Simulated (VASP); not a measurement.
```xyz
12
Lattice="7.1548 0.0000 0.0000 0.0000 4.3949 0.0000 0.0000 0.0000 26.7495" Properties=species:S:1:pos:R:3 pbc="T T T"
Cd     0.3468     0.0000    17.1800
Cd     3.4251     2.1975    16.6684
Cd     7.0523     2.1975    13.9314
Cd     3.4749     0.0000    12.8181
Cd     7.0025     0.0000    10.0811
Cd     3.9242     2.1975     9.5696
Se     2.7652     0.0000    18.0203
Se     6.1897     2.1975    16.5024
Se     2.6010     2.1975    14.0695
Se     6.1784     0.0000    12.6801
Se     2.6123     0.0000    10.2471
Se     6.3426     2.1975     8.7292
```

Computed with PBE GGA, VASP's PBE PAW potentials (set 64) (plane waves; VASP). Numerical set-up: PREC = Normal, 400 eV cut-off, 3×5×1 Γ-centred mesh, Gaussian smearing of 0.050 eV, potentials Cd Se.

Question: Predict the energy per atom (σ→0), band gap (on the k-mesh) with the smallest direct gap where there is one.

Answer: 
The band gap (on the k-mesh) is 1.13 eV and the smallest direct gap (on the k-mesh) comes out as 1.13 eV. The energy per atom (σ→0) is -2.668 eV/atom.

The absolute energy has meaning only against runs of the same code, potentials and settings.

The cell is a thin slab with vacuum, built from CdSe (wurtzite): (100) face.
